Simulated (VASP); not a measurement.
# TiGe (Fm-3m) in VASP: relaxation of cell and atoms with PBE

Aim: the relaxation of cell and atoms of TiGe with PBE.

Program: VASP 6.6.1. These are calculated values, not measurements. Logs are shortened: lines on timing, memory, paths and dates and some standing lists are left out, and cuts for length are marked.

## 1. The cell of the first run

The structure is cubic, space group Fm-3m (No. 225). The conventional cell has a = 5.120 Å, b = 5.120 Å, c = 5.120 Å, α = 90.00°, β = 90.00°, γ = 90.00°. Ti (site symmetry m-3m) has 6 Ge at 2.56 Å within 3.4 Å. Within 3.4 Å of Ge (site symmetry m-3m) lie 6 Ti at 2.56 Å.

## 2. Relaxation of cell and atoms, PBE

Input file INCAR:

```
PREC = Accurate
ENCUT = 500
EDIFF = 1E-7
ISMEAR = 0
SIGMA = 0.1
LREAL = F
LASPH = T
NELM = 120
ALGO = Normal
ISIF = 3
LWAVE = F
LCHARG = F
GGA = PE
IBRION = 2
NSW = 80
EDIFFG = -0.02
GGA_COMPAT = F
NELMIN = 4
```

Input file KPOINTS:

```
Automatic mesh
0
Gamma
  6 6 6
```

Input file POSCAR:

```
TiGe
1.0
    0.0000000000      2.5600000000      2.5600000000
    2.5600000000      0.0000000000      2.5600000000
    2.5600000000      2.5600000000      0.0000000000
Ti Ge
1 1
Direct
    0.0000000000      0.0000000000      0.0000000000
    0.5000000000      0.5000000000      0.5000000000
```

Potentials or basis: VASP PAW PBE potentials, release 64 (Ti_sv, Ge_d).

Started as:

```console
cat potpaw_PBE.64/Ti_sv/POTCAR potpaw_PBE.64/Ge_d/POTCAR > POTCAR
mpirun -np 1 vasp_std > vasp.out
```

OUTCAR:

```text
PREC = Accurate
   ENCUT = 500
   EDIFF = 1E-7
   ISMEAR = 0
   LREAL = F
   LASPH = T
   NELM = 120
   ISIF = 3
   GGA = PE
   IBRION = 2
   NSW = 80
   EDIFFG = -0.02
   NELMIN = 4

 ion  position               nearest neighbor table
   1  0.000  0.000  0.000-   2 2.56   2 2.56   2 2.56   2 2.56   2 2.56   2 2.56
   2  0.500  0.500  0.500-   1 2.56   1 2.56   1 2.56   1 2.56   1 2.56   1 2.56

  LATTYP: Found a face centered cubic cell.
 ALAT       =     5.1200000000

  Lattice vectors:

 A1 = (   0.0000000000,   2.5600000000,   2.5600000000)
 A2 = (   2.5600000000,   0.0000000000,   2.5600000000)
 A3 = (   2.5600000000,   2.5600000000,   0.0000000000)

Analysis of symmetry for initial positions (statically):
=====================================================================
 Subroutine PRICEL returns:
 Original cell was already a primitive cell.

 Routine SETGRP: Setting up the symmetry group for a
 face centered cubic supercell.

 Subroutine GETGRP returns: Found 48 space group operations
 (whereof 48 operations were pure point group operations)
 out of a pool of 48 trial point group operations.

The static configuration has the point symmetry O_h .

Analysis of symmetry for dynamics (positions and initial velocities):
=====================================================================
 Subroutine PRICEL returns:
 Original cell was already a primitive cell.

 Routine SETGRP: Setting up the symmetry group for a
 face centered cubic supercell.

 Subroutine GETGRP returns: Found 48 space group operations
 (whereof 48 operations were pure point group operations)
 out of a pool of 48 trial point group operations.

The dynamic configuration has the point symmetry O_h .

 Subroutine INISYM returns: Found 48 space group operations
 (whereof 48 operations are pure point group operations),
 and found     1 'primitive' translations

----------------------------------------------------------------------------------------

                                     Primitive cell

  volume of cell :      33.5544

  direct lattice vectors                    reciprocal lattice vectors
     0.000000000  2.560000000  2.560000000    -0.195312500  0.195312500  0.195312500
     2.560000000  0.000000000  2.560000000     0.195312500 -0.195312500  0.195312500
     2.560000000  2.560000000  0.000000000     0.195312500  0.195312500 -0.195312500

  length of vectors
     3.620386720  3.620386720  3.620386720     0.338291173  0.338291173  0.338291173

  position of ions in fractional coordinates (direct lattice)
     0.000000000  0.000000000  0.000000000
     0.500000000  0.500000000  0.500000000

  ion indices of the primitive-cell ions
   primitive index   ion index
                 1           1
                 2           2

----------------------------------------------------------------------------------------

 KPOINTS: Automatic mesh

Automatic generation of k-mesh.
 Grid dimensions read from file:
 generate k-points for:    6    6    6

 Generating k-lattice:

  Cartesian coordinates                     Fractional coordinates (reciprocal lattice)
    -0.032552083  0.032552083  0.032552083     0.166666667  0.000000000  0.000000000
     0.032552083 -0.032552083  0.032552083     0.000000000  0.166666667  0.000000000
     0.032552083  0.032552083 -0.032552083     0.000000000  0.000000000  0.166666667

  Length of vectors
     0.056381862  0.056381862  0.056381862

  Shift w.r.t. Gamma in fractional coordinates (k-lattice)
     0.000000000  0.000000000  0.000000000

 Subroutine IBZKPT returns following result:
 ===========================================

 Found     16 irreducible k-points:

 Following reciprocal coordinates:
            Coordinates               Weight
  0.000000  0.000000  0.000000      1.000000
  0.166667  0.000000  0.000000      8.000000
  0.333333  0.000000  0.000000      8.000000
  0.500000  0.000000  0.000000      4.000000
  0.166667  0.166667  0.000000      6.000000
  0.333333  0.166667  0.000000     24.000000
[... 8 lines left out ...]
 -0.333333  0.333333  0.166667     24.000000
 -0.333333  0.500000  0.166667     12.000000
   k-points           NKPTS =     16   k-points in BZ     NKDIM =     16   number of bands    NBANDS=     17
   number of dos      NEDOS =    301   number of ions     NIONS =      2
   total plane-waves  NPLWV =  21952
   dimension x,y,z NGX =    28 NGY =   28 NGZ =   28
   dimension x,y,z NGXF=    56 NGYF=   56 NGZF=   56
   ions per type =               1   1
   NGX,Y,Z   is equivalent  to a cutoff of  12.86, 12.86, 12.86 a.u.
   NGXF,Y,Z  is equivalent  to a cutoff of  25.71, 25.71, 25.71 a.u.
 SYSTEM =  unknown system
   PREC   = accura    normal or accurate (medium, high low for compatibility)
   ISTART =      0    job   : 0-new  1-cont  2-samecut
   ICHARG =      2    charge: 1-file 2-atom 10-const
   ISPIN  =      1    spin polarized calculation?
   LNONCOLLINEAR =      F non collinear calculations
   LSORBIT =      F    spin-orbit coupling
   LASPH  =      T    aspherical Exc in radial PAW
   ENCUT  =  500.0 eV  36.75 Ry    6.06 a.u.   6.60  6.60  6.60*2*pi/ulx,y,z
   NELM   =    120;   NELMIN=  4; NELMDL= -5     # of ELM steps
   EDIFF  = 0.1E-06   stopping-criterion for ELM
   LREAL  =      F    real-space projection
   EDIFFG = -.2E-01   stopping-criterion for IOM
   NSW    =     80    number of steps for IOM
   IBRION =      2    ionic relax: 0-MD 1-quasi-New 2-CG
   NFREE  =      1    steps in history (QN), initial steepest desc. (CG)
   ISIF   =      3    stress and relaxation
   ISYM   =      2    0-nonsym 1-usesym 2-fastsym
   POTIM  = 0.5000    time-step for ionic-motion
   TEBEG  =    0.0;   TEEND  =   0.0 temperature during run
   PSTRESS=    0.0 pullay stress
   NELECT =      26.0000    total number of electrons
   NUPDOWN=      -1.0000    fix difference up-down
   EMIN   =  10.00;   EMAX   =-10.00  energy-range for DOS
   EFERMI =   0.00;   METHOD = LEGACY
   ISMEAR =     0;   SIGMA  =   0.10  broadening in eV -4-tet -1-fermi 0-gaus
   EFERMI_NEDOS =   21; number of points for ismear=-14 and -15
   IALGO  =     38    algorithm
   IMIX   =      4    mixing-type and parameters
     AMIX     =   0.40;   BMIX     =  1.00
     AMIX_MAG =   1.60;   BMIX_MAG =  1.00
  volume/ion in A,a.u.               =      16.78       113.22
  Fermi-wavevector in a.u.,A,eV,Ry     =   1.503659  2.841503 30.762636  2.260990
  Thomas-Fermi vector in A             =   2.614740
   LORBIT       =      0    0 simple, 1 ext, 2 COOP (PROOUT), +10 PAW based schemes
   GGA     = PE    functional components
   LHFCALC =     F    Hartree Fock is set to
   AEXX    =    0.0000 exact exchange contribution
   IVDW    =     0    specifies the selected vdW correction
   LEPSILON=     F    determine dielectric tensor
   LRPA    =     F    only Hartree local field effects (RPA)
 conjugate gradient relaxation of ions
 non-spin polarized calculation
 Gauss-broadening in eV      SIGMA  =   0.10
  energy-cutoff  :      500.00
  volume of cell :       33.55
 maximum number of plane-waves:       869
 NGX is ok and might be reduce to    28
   NGX = 13   NGY = 13   NGZ = 13

--------------------------------------- Ionic step        1  -------------------------------------------

 number of electron      25.9999980 magnetization

 Free energy of the ion-electron system (eV)
  ---------------------------------------------------
  ext. energy  EPLUGINS =         0.00000000
  ---------------------------------------------------
  free energy    TOTEN  =       -13.26646090 eV

  energy without entropy =      -13.26153384  energy(sigma->0) =      -13.26399737

------------------------ aborting loop because EDIFF is reached ----------------------------------------

  FORCE on cell =-STRESS in cart. coord.  units (eV):
  Direction    XX          YY          ZZ          XY          YZ          ZX
  --------------------------------------------------------------------------------------
  -------------------------------------------------------------------------------------
  Total        1.0560089      1.0560089      1.0560089      0.0000000      0.0000000     -0.0000000
  in kB       50.4229524     50.4229524     50.4229524      0.0000000      0.0000000     -0.0000000
  external PRESSURE =      50.4229524 kB  Pullay stress =       0.0000000 kB

 VOLUME and BASIS-vectors are now :
 -----------------------------------------------------------------------------
  energy-cutoff  :      500.00
  volume of cell :       33.55
      direct lattice vectors                 reciprocal lattice vectors
     0.000000000  2.560000000  2.560000000    -0.195312500  0.195312500  0.195312500
     2.560000000  0.000000000  2.560000000     0.195312500 -0.195312500  0.195312500
     2.560000000  2.560000000  0.000000000     0.195312500  0.195312500 -0.195312500
[... 37 lines left out ...]
 POSITION                                       TOTAL-FORCE (eV/Angst)
 -----------------------------------------------------------------------------------
      0.00000      0.00000      0.00000        -0.000000     -0.000000     -0.000000
      2.62521      2.62521      2.62521         0.000000      0.000000      0.000000
 -----------------------------------------------------------------------------------
    total drift:                                0.000000      0.000000      0.000000

  FREE ENERGIE OF THE ION-ELECTRON SYSTEM (eV)
  ---------------------------------------------------
  free  energy   TOTEN  =       -13.2749947307 eV

  energy  without entropy=      -13.2699448026  energy(sigma->0) =      -13.27246977

--------------------------------------- Ionic step        3  -------------------------------------------

 number of electron      26.0000007 magnetization

 Free energy of the ion-electron system (eV)
  ---------------------------------------------------
  ext. energy  EPLUGINS =         0.00000000
  ---------------------------------------------------
  free energy    TOTEN  =       -13.28830181 eV

  energy without entropy =      -13.28327062  energy(sigma->0) =      -13.28578622

 E-fermi :   7.5607     XC(G=0): -11.4702

 val. band max:        7.5193757524   @ k =   0.3333   0.3333   0.0000
 cond. band min:       7.7307705342   @ k =   0.0000   0.0000   0.0000
 fundamental gap:      0.2113947819
 Fermi energy:         7.5607479572

 k-point     1 :       0.0000    0.0000    0.0000
  band No.  band energies     occupation
      1     -49.5038      2.00000
      2     -25.7483      2.00000
      3     -25.7483      2.00000
      4     -25.7483      2.00000
      5     -16.2811      2.00000
      6     -16.2811      2.00000
[... 9 lines left out ...]
     16      10.8243      0.00000
     17      10.8243      0.00000
[... 320 lines left out ...]
 POSITION                                       TOTAL-FORCE (eV/Angst)
 -----------------------------------------------------------------------------------
      0.00000      0.00000      0.00000        -0.000000      0.000000      0.000000
      2.59614      2.59614      2.59614         0.000000     -0.000000     -0.000000
 -----------------------------------------------------------------------------------
    total drift:                                0.000000      0.000000      0.000000

  FREE ENERGIE OF THE ION-ELECTRON SYSTEM (eV)
  ---------------------------------------------------
  free  energy   TOTEN  =       -13.2883018133 eV

  energy  without entropy=      -13.2832706244  energy(sigma->0) =      -13.28578622

 reached required accuracy - stopping structural energy minimisation
```

Wall time 22 s (1 thread of AMD EPYC 9R45 (Zen 5), shared host); peak memory 0.13 GiB.

What came out:

- Free energy: -13.2883 eV
- Relaxed volume: 17.50 Å³/atom
- Relaxed cell: a = 3.672 Å, b = 3.672 Å, c = 3.672 Å, α = 60.00°, β = 60.00°, γ = 60.00°
- Space group after relaxing (to 0.1 Å): Fm-3m (No. 225)
- Energy gained by relaxing: 10.9 meV/atom
- Ionic steps: 3
- Pressure after relaxing: 0.0 GPa
- Band gap on the k mesh: zero (bands 13 and 14 overlap by 0.35 eV)

Step by step:
```
step  energy change (eV)  largest force (eV/Å)  pressure (GPa)  volume (Å³)
   1              0.0000                0.0000            5.04        33.55
   2             -0.0085                0.0000           -3.47        36.18
   3             -0.0218                0.0000           -0.04        35.00
```

Final structure:
```cif
data_structure
_symmetry_space_group_name_H-M 'P 1'
_symmetry_Int_Tables_number 1
_cell_length_a 3.6715
_cell_length_b 3.6715
_cell_length_c 3.6715
_cell_angle_alpha 60.000
_cell_angle_beta 60.000
_cell_angle_gamma 60.000
_cell_volume 35.00
loop_
_atom_site_label
_atom_site_type_symbol
_atom_site_fract_x
_atom_site_fract_y
_atom_site_fract_z
_atom_site_occupancy
Ti1 Ti 0.00000 0.00000 0.00000 1
Ge1 Ge 0.50000 0.50000 0.50000 1
```

The gap in the log of VASP goes by the Fermi energy; the results here count the filled bands.